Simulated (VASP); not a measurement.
Level of theory: HSE06 screened hybrid, VASP's PBE PAW potentials (set 64) (plane waves; VASP).

A VASP calculation is set up with these files.

INCAR:
```
SYSTEM=Ga35CN35
PREC=Normal; ENCUT=400; LREAL=Auto
LASPH=.TRUE.; ISYM=0; NELECT=283.0
EDIFF=1E-5; NELM=50; NELMIN=4
ALGO=Normal; LMAXMIX=4
ISMEAR=0; SIGMA=0.05
GGA=PE; LHFCALC=.TRUE.; AEXX=0.25
HFSCREEN=0.2; PRECFOCK=Fast
ISPIN=2; MAGMOM=71*0.0141; NUPDOWN=1
ISIF=0
LWAVE=.FALSE.; LCHARG=.FALSE.; LORBIT=10
```

POSCAR:
```
Ga35CN35
1
    4.8683178924    -8.4321738171     0.0000000000
    4.8683178924     8.4321738171     0.0000000000
    0.0000000000     0.0000000000    10.5562839808
Ga N C
35 35 1
Direct
  0.2220622304   0.1105986586   0.2479425740
  0.1108239093   0.2223736391   0.9995741852
  0.2192593743   0.1103819068   0.7487528289
  0.1117715378   0.2248304399   0.5015973232
  0.2223281952   0.4439134420   0.2491806525
  0.1114205754   0.5559829257   0.0009214704
  0.2210905033   0.4442280430   0.7519189622
  0.1122798888   0.5579236505   0.5009223313
  0.2222666777   0.7775142239   0.2492303150
  0.1110195704   0.8885999551   0.9995566392
  0.2223178353   0.7779603204   0.7509480239
  0.1147458265   0.8905457785   0.5016479498
  0.5554196844   0.1103063342   0.2478593436
  0.4440725717   0.2213302689   0.9958108924
  0.5576163385   0.1102490134   0.7487832932
  0.5532346553   0.4393039500   0.2445012669
  0.4443619606   0.5564437824   0.9985107638
  0.5578504783   0.4488197358   0.7496048830
  0.4383234488   0.5541258781   0.5056282116
  0.5551920422   0.7762802084   0.2491317853
  0.4444183835   0.8885285391   0.9995266762
  0.5562601552   0.7793618560   0.7509484304
  0.4425686538   0.8902735816   0.5015162941
  0.8889497089   0.1109678700   0.2495324279
  0.7783593138   0.2223973555   0.9995888295
  0.8887370793   0.1110050739   0.7505222865
  0.7793127915   0.2248755851   0.5016819616
  0.8885873363   0.4439917060   0.2492774097
  0.7790105043   0.5566717600   0.9984448516
  0.8897971380   0.4441893548   0.7518767593
  0.7827847820   0.5546077572   0.5055523493
  0.8882086809   0.7764527341   0.2491392528
  0.7780269665   0.8893006285   0.0007695812
  0.8899197901   0.7796324770   0.7509831499
  0.7780098022   0.8892822013   0.5001202921
  0.2023090892   0.1025161792   0.4324538513
  0.1109852076   0.2223313439   0.1875494238
  0.2206306597   0.1103139042   0.9379462553
  0.1105900722   0.2232886668   0.6885909829
  0.2201421990   0.4449094677   0.4380363105
  0.1111520188   0.5553595059   0.1888609199
  0.2216376814   0.4445356697   0.9390146248
  0.1114429043   0.5562779688   0.6885263207
  0.2225857777   0.7784773444   0.4379763104
  0.1104820098   0.8876478662   0.1875565891
  0.2221486936   0.7775675385   0.9384784209
  0.1114124630   0.8888274609   0.6883208845
  0.5666561618   0.1022514691   0.4323910236
  0.4427192051   0.2184035390   0.1841658723
  0.5565104044   0.1102549728   0.9379518725
  0.4453207326   0.2239357337   0.7098274668
  0.4437438865   0.5551166591   0.1859833700
  0.5562933157   0.4456789857   0.9385048327
  0.4430505303   0.5573553528   0.6915400520
  0.5551370177   0.7762336702   0.4381487302
  0.4440887656   0.8874753905   0.1875389514
  0.5563656643   0.7785569772   0.9385231682
  0.4440802446   0.8887269231   0.6883024725
  0.8886861941   0.1110612856   0.4382043772
  0.7782832886   0.2224670558   0.1875004975
  0.8887934695   0.1108871300   0.9383752972
  0.7791993772   0.2233067482   0.6885937338
  0.8913260050   0.4449123378   0.4381064441
  0.7784657545   0.5552595733   0.1859452607
  0.8896838052   0.4445578561   0.9389887757
  0.7811200332   0.5575619819   0.6915366266
  0.8881208435   0.7766219576   0.4381699893
  0.7777506074   0.8885135370   0.1892307191
  0.8891543949   0.7787594078   0.9385426910
  0.7778283834   0.8890641927   0.6879178264
  0.5646607482   0.4626527121   0.4319958078
```

File KPOINTS:
```
Regular mesh
0
G
 1 1 1
0 0 0
```

POTCAR, in this order: Ga N C (PBE.64 set). Program: vasp_gam. Read from the step before: WAVECAR.

Output of the run:

File OSZICAR:
```
       N       E                     dE             d eps       ncg     rms          rms(c)
DAV:   1    -0.516726811242E+03   -0.51673E+03   -0.23494E+01   724   0.125E+01    0.969E+00
DAV:   2    -0.516988687631E+03   -0.26188E+00   -0.13747E+00   848   0.223E+00    0.653E+00
DAV:   3    -0.517023189893E+03   -0.34502E-01   -0.60264E-01   832   0.148E+00    0.400E+00
DAV:   4    -0.517047675001E+03   -0.24485E-01   -0.25567E-01   864   0.886E-01    0.238E+00
DAV:   5    -0.517059955109E+03   -0.12280E-01   -0.12858E-01   848   0.599E-01    0.144E+00
DAV:   6    -0.517065167380E+03   -0.52123E-02   -0.50192E-02   888   0.414E-01    0.909E-01
DAV:   7    -0.517063994978E+03    0.11724E-02   -0.20815E-02   904   0.315E-01    0.583E-01
DAV:   8    -0.517062288169E+03    0.17068E-02   -0.78009E-03   896   0.221E-01    0.374E-01
DAV:   9    -0.517061000127E+03    0.12880E-02   -0.23803E-03   934   0.138E-01    0.233E-01
DAV:  10    -0.517060335990E+03    0.66414E-03   -0.65198E-04   848   0.765E-02    0.141E-01
DAV:  11    -0.517060055033E+03    0.28096E-03   -0.29196E-04   832   0.466E-02    0.821E-02
DAV:  12    -0.517059979840E+03    0.75193E-04   -0.18953E-04   840   0.318E-02    0.466E-02
DAV:  13    -0.517059980442E+03   -0.60185E-06   -0.10835E-04   782   0.218E-02    0.279E-02
DAV:  14    -0.517059996452E+03   -0.16009E-04   -0.57253E-05   646   0.143E-02    0.190E-02
DAV:  15    -0.517060009231E+03   -0.12779E-04   -0.31889E-05   560   0.990E-03    0.146E-02
DAV:  16    -0.517060016191E+03   -0.69607E-05   -0.17947E-05   488   0.772E-03
   1 F= -.51706002E+03 E0= -.51706002E+03  d E =-.223903E-12  mag=     1.0000
```

### OUTCAR
```
------------------------ aborting loop because EDIFF is reached ----------------------------------------
  volume of cell :      866.68
      direct lattice vectors                 reciprocal lattice vectors
     4.868317892 -8.432173817  0.000000000     0.102704879 -0.059296690  0.000000000
     4.868317892  8.432173817  0.000000000     0.102704879  0.059296690  0.000000000
     0.000000000  0.000000000 10.556283981     0.000000000  0.000000000  0.094730305
  FREE ENERGIE OF THE ION-ELECTRON SYSTEM (eV)
  ---------------------------------------------------
  free  energy   TOTEN  =      -517.0600161915 eV

  energy  without entropy=     -517.0600161915  energy(sigma->0) =     -517.06001619

  exchange ACFDT corr.  =         0.00000000  see jH, gK, PRB 81, 115126

 total charge

# of ion       s       p       d       tot
------------------------------------------
    1        1.011   1.410   0.386   2.807
    2        1.010   1.398   0.386   2.793
    3        1.014   1.419   0.390   2.823
    4        1.019   1.423   0.389   2.832
    5        1.007   1.390   0.380   2.777
    6        1.009   1.398   0.386   2.792
    7        1.012   1.405   0.388   2.805
    8        1.018   1.400   0.383   2.801
    9        1.008   1.393   0.383   2.785
   10        1.010   1.399   0.386   2.795
   11        1.009   1.396   0.384   2.790
   12        1.020   1.409   0.383   2.812
   13        1.011   1.410   0.386   2.808
   14        1.007   1.391   0.385   2.783
   15        1.014   1.420   0.390   2.824
   16        1.037   1.458   0.364   2.858
   17        1.011   1.403   0.388   2.802
   18        1.013   1.413   0.389   2.814
   19        1.050   1.417   0.359   2.826
   20        1.006   1.386   0.380   2.772
   21        1.010   1.398   0.386   2.794
   22        1.011   1.401   0.387   2.799
   23        1.020   1.409   0.382   2.812
   24        1.007   1.388   0.381   2.775
   25        1.010   1.399   0.386   2.795
   26        1.009   1.394   0.384   2.787
   27        1.019   1.424   0.390   2.832
   28        1.007   1.390   0.380   2.777
   29        1.011   1.403   0.388   2.802
   30        1.012   1.405   0.388   2.806
   31        1.050   1.415   0.359   2.824
   32        1.006   1.386   0.380   2.772
   33        1.008   1.393   0.384   2.785
   34        1.011   1.401   0.387   2.799
   35        1.005   1.382   0.377   2.765
   36        1.269   2.322   0.000   3.591
   37        1.225   2.455   0.000   3.680
   38        1.227   2.452   0.000   3.678
   39        1.224   2.460   0.000   3.685
   40        1.234   2.438   0.000   3.672
   41        1.226   2.455   0.000   3.680
   42        1.225   2.460   0.000   3.685
   43        1.226   2.454   0.000   3.679
   44        1.226   2.456   0.000   3.682
   45        1.226   2.452   0.000   3.678
   46        1.225   2.458   0.000   3.682
   47        1.225   2.459   0.000   3.684
   48        1.269   2.323   0.000   3.591
   49        1.226   2.452   0.000   3.678
   50        1.227   2.452   0.000   3.678
   51        1.267   2.331   0.000   3.598
   52        1.228   2.447   0.000   3.676
   53        1.227   2.450   0.000   3.677
   54        1.227   2.460   0.000   3.687
   55        1.239   2.410   0.000   3.649
   56        1.226   2.453   0.000   3.679
   57        1.225   2.460   0.000   3.684
   58        1.225   2.459   0.000   3.684
   59        1.234   2.432   0.000   3.666
   60        1.225   2.455   0.000   3.680
   61        1.225   2.458   0.000   3.682
   62        1.224   2.461   0.000   3.685
   63        1.234   2.438   0.000   3.672
   64        1.228   2.447   0.000   3.675
   65        1.225   2.459   0.000   3.684
   66        1.227   2.460   0.000   3.687
   67        1.239   2.410   0.000   3.649
   68        1.225   2.456   0.000   3.680
   69        1.225   2.460   0.000   3.684
   70        1.225   2.455   0.000   3.680
   71        0.909   1.359   0.000   2.268
--------------------------------------------------
tot         79.481 135.889  13.404 228.774

 magnetization (x)

# of ion       s       p       d       tot
------------------------------------------
    1       -0.006  -0.012   0.010  -0.008
    2       -0.000   0.002   0.001   0.002
    3       -0.007  -0.013   0.010  -0.010
    4       -0.007  -0.008   0.011  -0.004
    5        0.002   0.003  -0.002   0.003
    6        0.001   0.001  -0.000   0.001
    7        0.001  -0.001  -0.001  -0.001
    8        0.006  -0.007  -0.012  -0.014
    9        0.000   0.001  -0.000   0.001
   10       -0.000   0.002   0.001   0.002
   11        0.000   0.000  -0.000   0.000
   12       -0.008  -0.018   0.008  -0.017
   13       -0.006  -0.012   0.010  -0.008
   14       -0.001  -0.005  -0.001  -0.007
...
```
(Selected blocks of OUTCAR.)

The cell is charged, with a uniform compensating background. The supercell is sampled at Γ alone, which is coarse: total energies, pressure and levels can be off, energies of defects by several tenths of an eV.

The cell is a supercell with a defect, built from GaN (wurtzite): C_N-vac_Ga, charge +1. The total moment is held at 1 μB (NUPDOWN=1): three N atoms beside the vacancy carry about 0.5 μB each, and the C atom an opposite moment. This is one spin state of the defect, and one with a higher total moment may lie lower in energy. The cell's shape comes from a PBE relaxation.
